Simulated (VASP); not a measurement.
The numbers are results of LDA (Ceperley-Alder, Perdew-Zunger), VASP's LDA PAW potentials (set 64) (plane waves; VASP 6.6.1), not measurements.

A VASP calculation is set up with these files.

### KPOINTS
```
Regular mesh
0
Gamma
 2 2 2
```

**QPOINTS**
```
k-points along high-symmetry lines
13
Line-mode
Cartesian
  0.000000   0.000000   0.000000 ! GAMMA
  0.000000   0.175798   0.000000 ! X

  0.000000   0.175798   0.000000 ! X
  0.043949   0.175798   0.043949 ! U

  0.131848   0.131848  -0.000000 ! K
  0.000000   0.000000   0.000000 ! GAMMA

  0.000000   0.000000   0.000000 ! GAMMA
  0.087899   0.087899   0.087899 ! L

  0.087899   0.087899   0.087899 ! L
  0.087899   0.175798  -0.000000 ! W

  0.087899   0.175798  -0.000000 ! W
  0.000000   0.175798   0.000000 ! X
```

### POSCAR
```
Ge
8.5325430
  0.0000000000   1.0000000447   1.0000000447
  1.0000000447   0.0000000000   1.0000000447
  1.0000000447   1.0000000447   0.0000000000
Ge
54
Cart
  0.0000000000   0.0000000000   0.0000000000
  0.3333333482   0.3333333482   0.0000000000
  0.6666666965   0.6666666965   0.0000000000
  0.3333333482   0.0000000000   0.3333333482
  0.6666666964   0.3333333482   0.3333333482
  1.0000000447   0.6666666965   0.3333333482
  0.6666666965   0.0000000000   0.6666666965
  1.0000000447   0.3333333482   0.6666666965
  1.3333333930   0.6666666965   0.6666666965
  0.0000000000   0.3333333482   0.3333333482
  0.3333333482   0.6666666964   0.3333333482
  0.6666666965   1.0000000447   0.3333333482
  0.3333333482   0.3333333482   0.6666666964
  0.6666666964   0.6666666964   0.6666666964
  1.0000000447   1.0000000447   0.6666666964
  0.6666666965   0.3333333482   1.0000000447
  1.0000000447   0.6666666964   1.0000000447
  1.3333333930   1.0000000447   1.0000000447
  0.0000000000   0.6666666965   0.6666666965
  0.3333333482   1.0000000447   0.6666666965
  0.6666666965   1.3333333930   0.6666666965
  0.3333333482   0.6666666965   1.0000000447
  0.6666666964   1.0000000447   1.0000000447
  1.0000000447   1.3333333930   1.0000000447
  0.6666666965   0.6666666965   1.3333333930
  1.0000000447   1.0000000447   1.3333333930
  1.3333333930   1.3333333930   1.3333333930
  0.1666666741   0.1666666741   0.1666666741
  0.5000000224   0.5000000224   0.1666666741
  0.8333333706   0.8333333706   0.1666666741
  0.5000000224   0.1666666741   0.5000000224
  0.8333333707   0.5000000224   0.5000000224
  1.1666667189   0.8333333706   0.5000000224
  0.8333333706   0.1666666741   0.8333333706
  1.1666667189   0.5000000224   0.8333333706
  1.5000000671   0.8333333706   0.8333333706
  0.1666666741   0.5000000224   0.5000000224
  0.5000000224   0.8333333707   0.5000000224
  0.8333333706   1.1666667189   0.5000000224
  0.5000000224   0.5000000224   0.8333333707
  0.8333333707   0.8333333707   0.8333333707
  1.1666667189   1.1666667189   0.8333333707
  0.8333333706   0.5000000224   1.1666667189
  1.1666667189   0.8333333707   1.1666667189
  1.5000000671   1.1666667189   1.1666667189
  0.1666666741   0.8333333706   0.8333333706
  0.5000000224   1.1666667189   0.8333333706
  0.8333333706   1.5000000671   0.8333333706
  0.5000000224   0.8333333706   1.1666667189
  0.8333333707   1.1666667189   1.1666667189
  1.1666667189   1.5000000671   1.1666667189
  0.8333333706   0.8333333706   1.5000000671
  1.1666667189   1.1666667189   1.5000000671
  1.5000000671   1.5000000671   1.5000000671
```

**INCAR**
```
LASPH = .True.   ! aspherical one-centre terms
LWAVE = .False.
LREAL = .False.   ! projection in real space or not
POTIM = 0.015   ! step
LCHARG = .False.
LPHON_DISPERSION = .True.
ALGO = Normal
LMAXMIX = 4
IBRION = 6   ! finite differences
SIGMA = 0.05
SYSTEM = Ge
ENCUT = 400   ! plane-wave cut-off (eV)
ISMEAR = 0   ! Gaussian
PREC = Accurate
NELM = 100
NFREE = 2
NSW = 1
ISIF = 2
EDIFF = 1E-7   ! SCF stop (eV)
```

POTCAR, in this order: Ge_d (LDA.64 set). Program: vasp_std.

Output of the run:

**OUTCAR**
```
 ion  position               nearest neighbor table
   1  0.000  0.000  0.000-  28 2.46  30 2.46  34 2.46  46 2.46
   2  0.000  0.000  0.333-  28 2.46  29 2.46  35 2.46  47 2.46
   3  0.000  0.000  0.667-  30 2.46  29 2.46  36 2.46  48 2.46
   4  0.000  0.333  0.000-  28 2.46  31 2.46  33 2.46  49 2.46
   5  0.000  0.333  0.333-  29 2.46  31 2.46  50 2.46  32 2.46
   6  0.000  0.333  0.667-  30 2.46  32 2.46  33 2.46  51 2.46
   7  0.000  0.667  0.000-  34 2.46  31 2.46  36 2.46  52 2.46
   8  0.000  0.667  0.333-  32 2.46  34 2.46  35 2.46  53 2.46
   9  0.000  0.667  0.667-  36 2.46  35 2.46  33 2.46  54 2.46
  10  0.333  0.000  0.000-  28 2.46  37 2.46  39 2.46  43 2.46
  11  0.333  0.000  0.333-  29 2.46  37 2.46  44 2.46  38 2.46
  12  0.333  0.000  0.667-  30 2.46  38 2.46  39 2.46  45 2.46
  13  0.333  0.333  0.000-  31 2.46  37 2.46  42 2.46  40 2.46
  14  0.333  0.333  0.333-  32 2.46  38 2.46  40 2.46  41 2.46
  15  0.333  0.333  0.667-  33 2.46  39 2.46  41 2.46  42 2.46
  16  0.333  0.667  0.000-  34 2.46  40 2.46  43 2.46  45 2.46
  17  0.333  0.667  0.333-  35 2.46  41 2.46  43 2.46  44 2.46
  18  0.333  0.667  0.667-  36 2.46  42 2.46  44 2.46  45 2.46
  19  0.667  0.000  0.000-  46 2.46  37 2.46  48 2.46  52 2.46
  20  0.667  0.000  0.333-  38 2.46  46 2.46  47 2.46  53 2.46
  21  0.667  0.000  0.667-  48 2.46  47 2.46  39 2.46  54 2.46
  22  0.667  0.333  0.000-  40 2.46  46 2.46  49 2.46  51 2.46
  23  0.667  0.333  0.333-  41 2.46  47 2.46  49 2.46  50 2.46
  24  0.667  0.333  0.667-  42 2.46  48 2.46  50 2.46  51 2.46
...
```

File OSZICAR:
```
       N       E                     dE             d eps       ncg     rms          rms(c)
DAV:   1     0.117744312227E+05    0.11774E+05   -0.25253E+05  2766   0.400E+03
DAV:   2     0.235960682234E+04   -0.94148E+04   -0.91476E+04  2718   0.919E+02
DAV:   3     0.846748699247E+02   -0.22749E+04   -0.21409E+04  2790   0.265E+02
DAV:   4    -0.259983851195E+03   -0.34466E+03   -0.32539E+03  3055   0.104E+02
DAV:   5    -0.282982655986E+03   -0.22999E+02   -0.22506E+02  3036   0.264E+01    0.179E+01
DAV:   6    -0.280541134732E+03    0.24415E+01   -0.81052E+00  3012   0.449E+00    0.939E+00
DAV:   7    -0.279044274040E+03    0.14969E+01   -0.19773E+00  3668   0.192E+00    0.127E+00
DAV:   8    -0.279042383166E+03    0.18909E-02   -0.15763E-01  3220   0.573E-01    0.546E-01
DAV:   9    -0.279045909180E+03   -0.35260E-02   -0.47340E-03  3004   0.137E-01    0.611E-02
DAV:  10    -0.279045857695E+03    0.51485E-04   -0.16782E-04  3220   0.285E-02    0.326E-02
DAV:  11    -0.279045869920E+03   -0.12225E-04   -0.29338E-05  3612   0.749E-03    0.365E-03
DAV:  12    -0.279045870750E+03   -0.82975E-06   -0.18999E-06  2276   0.191E-03    0.407E-03
DAV:  13    -0.279045870767E+03   -0.16997E-07   -0.13634E-07  2020   0.565E-04
   1 F= -.27904587E+03 E0= -.27903557E+03  d E =-.206112E-01
 Found     1 degrees of freedom:
       N       E                     dE             d eps       ncg     rms          rms(c)
DAV:   1    -0.279043057456E+03    0.28133E-02   -0.10029E+00  4876   0.163E+00    0.754E-02
DAV:   2    -0.279044689823E+03   -0.16324E-02   -0.16885E-02  6260   0.318E-01    0.341E-02
DAV:   3    -0.279044718322E+03   -0.28499E-04   -0.54122E-04  5476   0.185E-01    0.188E-02
DAV:   4    -0.279044718970E+03   -0.64779E-06   -0.88301E-05  5492   0.120E-01    0.867E-03
DAV:   5    -0.279044723204E+03   -0.42335E-05   -0.57134E-05  5060   0.426E-02    0.293E-03
DAV:   6    -0.279044724793E+03   -0.15889E-05   -0.17923E-05  5172   0.207E-02    0.220E-03
DAV:   7    -0.279044724979E+03   -0.18650E-06   -0.33423E-06  4532   0.166E-02    0.116E-03
DAV:   8    -0.279044725015E+03   -0.35507E-07   -0.67391E-07  4620   0.646E-03
   2 F= -.27904473E+03 E0= -.27903443E+03  d E =-.205953E-01
       N       E                     dE             d eps       ncg     rms          rms(c)
DAV:   1    -0.279039091386E+03    0.56336E-02   -0.32815E+00  4959   0.291E+00    0.142E-01
DAV:   2    -0.279044569790E+03   -0.54784E-02   -0.57051E-02  6260   0.643E-01    0.677E-02
DAV:   3    -0.279044687730E+03   -0.11794E-03   -0.23153E-03  5524   0.394E-01    0.361E-02
DAV:   4    -0.279044698968E+03   -0.11238E-04   -0.40316E-04  5308   0.203E-01    0.156E-02
DAV:   5    -0.279044717097E+03   -0.18129E-04   -0.23392E-04  4996   0.957E-02    0.583E-03
DAV:   6    -0.279044723214E+03   -0.61166E-05   -0.72799E-05  5116   0.512E-02    0.374E-03
DAV:   7    -0.279044724436E+03   -0.12225E-05   -0.16726E-05  5524   0.311E-02    0.198E-03
DAV:   8    -0.279044724950E+03   -0.51429E-06   -0.59258E-06  5460   0.130E-02    0.981E-04
DAV:   9    -0.279044725177E+03   -0.22713E-06   -0.24289E-06  4084   0.814E-03    0.718E-04
DAV:  10    -0.279044725171E+03    0.69558E-08   -0.19409E-07  3060   0.632E-03
   3 F= -.27904473E+03 E0= -.27903443E+03  d E =-.205953E-01
```

### OUTCAR
```
------------------------ aborting loop because EDIFF is reached ----------------------------------------
  FORCE on cell =-STRESS in cart. coord.  units (eV):
  Direction    XX          YY          ZZ          XY          YZ          ZX
  --------------------------------------------------------------------------------------
  Total      -18.8208971    -18.8166603    -18.8166603     -0.0000000     -0.1414891      0.0000000
  in kB      -24.2708727    -24.2654090    -24.2654090     -0.0000000     -0.1824602      0.0000000
  external PRESSURE =     -24.2672302 kB  Pullay stress =       0.0000000 kB
  volume of cell :     1242.41
      direct lattice vectors                 reciprocal lattice vectors
     0.000000000  8.532543382  8.532543382    -0.058599175  0.058599175  0.058599175
     8.532543382  0.000000000  8.532543382     0.058599175 -0.058599175  0.058599175
     8.532543382  8.532543382  0.000000000     0.058599175  0.058599175 -0.058599175
 POSITION                                       TOTAL-FORCE (eV/Angst)
 -----------------------------------------------------------------------------------
     -0.01500      0.00000      0.00000         0.157146      0.000000      0.000000
      2.84418      2.84418      0.00000        -0.005001     -0.002754     -0.000853
      5.68836      5.68836      0.00000        -0.004505     -0.002264      0.000834
      2.84418      0.00000      2.84418        -0.005001     -0.000853     -0.002754
      5.68836      2.84418      2.84418        -0.003561     -0.000121     -0.000121
      8.53254      5.68836      2.84418         0.004168      0.001112     -0.001112
      5.68836      0.00000      5.68836        -0.004505      0.000834     -0.002264
      8.53254      2.84418      5.68836         0.004168     -0.001112      0.001112
     11.37672      5.68836      5.68836        -0.002309     -0.001371     -0.001371
      0.00000      2.84418      2.84418         0.004053      0.000562      0.000562
      2.84418      5.68836      2.84418        -0.002331     -0.001363      0.001363
      5.68836      8.53254      2.84418        -0.004505     -0.000834      0.002264
      2.84418      2.84418      5.68836        -0.002331      0.001363     -0.001363
      5.68836      5.68836      5.68836        -0.003561      0.000121      0.000121
      8.53254      8.53254      5.68836        -0.002570      0.000004     -0.000429
      5.68836      2.84418      8.53254        -0.004505      0.002264     -0.000834
      8.53254      5.68836      8.53254        -0.002570     -0.000429      0.000004
     11.37672      8.53254      8.53254        -0.002160     -0.000000      0.000000
      0.00000      5.68836      5.68836         0.004053     -0.000562     -0.000562
      2.84418      8.53254      5.68836        -0.005001      0.000853      0.002754
      5.68836     11.37672      5.68836        -0.003569     -0.000107      0.000107
      2.84418      5.68836      8.53254        -0.005001      0.002754      0.000853
      5.68836      8.53254      8.53254        -0.003022      0.000000      0.000000
      8.53254     11.37672      8.53254        -0.002570      0.000429     -0.000004
      5.68836      5.68836     11.37672        -0.003569      0.000107     -0.000107
      8.53254      8.53254     11.37672        -0.002570     -0.000004      0.000429
     11.37672     11.37672     11.37672        -0.002309      0.001371      0.001371
      1.42209      1.42209      1.42209        -0.037581     -0.026580     -0.026580
      4.26627      4.26627      1.42209         0.002576      0.000388     -0.000424
      7.11045      7.11045      1.42209        -0.036885     -0.026304      0.026304
      4.26627      1.42209      4.26627         0.002576     -0.000424      0.000388
      7.11045      4.26627      4.26627        -0.001818      0.000000      0.000000
      9.95463      7.11045      4.26627         0.003246      0.000889      0.000534
      7.11045      1.42209      7.11045        -0.036885      0.026304     -0.026304
      9.95463      4.26627      7.11045         0.003246      0.000534      0.000889
     12.79882      7.11045      7.11045         0.002528      0.000274      0.000274
      1.42209      4.26627      4.26627        -0.002567      0.000000      0.000000
      4.26627      7.11045      4.26627         0.002576      0.000424     -0.000388
      7.11045      9.95463      4.26627         0.002721      0.001410     -0.000545
      4.26627      4.26627      7.11045         0.002576     -0.000388      0.000424
      7.11045      7.11045      7.11045         0.003078      0.000689      0.000689
      9.95463      9.95463      7.11045         0.001843     -0.000548      0.000548
      7.11045      4.26627      9.95463         0.002721     -0.000545      0.001410
      9.95463      7.11045      9.95463         0.001843      0.000548     -0.000548
     12.79882      9.95463      9.95463         0.002528     -0.000274     -0.000274
      1.42209      7.11045      7.11045        -0.037581      0.026580      0.026580
      4.26627      9.95463      7.11045         0.002523      0.000805     -0.000805
      7.11045     12.79882      7.11045         0.002721      0.000545     -0.001410
      4.26627      7.11045      9.95463         0.002523     -0.000805      0.000805
      7.11045      9.95463      9.95463         0.003078     -0.000689     -0.000689
      9.95463     12.79882      9.95463         0.003246     -0.000534     -0.000889
      7.11045      7.11045     12.79882         0.002721     -0.001410      0.000545
      9.95463      9.95463     12.79882         0.003246     -0.000889     -0.000534
     12.79882     12.79882     12.79882         0.002642      0.000000      0.000000
 -----------------------------------------------------------------------------------
    total drift:                                0.001487     -0.000001     -0.000001
  FREE ENERGIE OF THE ION-ELECTRON SYSTEM (eV)
  ---------------------------------------------------
  free  energy   TOTEN  =      -279.0447251705 eV

  energy  without entropy=     -279.0241298244  energy(sigma->0) =     -279.03442750
```
(Selected blocks of OUTCAR.)

The cell is a supercell, built from Ge (diamond) and stretched beyond its LDA equilibrium volume, hence the negative pressure. The Cartesian coordinates in QPOINTS are for a POSCAR with a scaling factor of 1. With the factor in the POSCAR above, they must be multiplied by it, since VASP reads them in units of 2π over that factor.
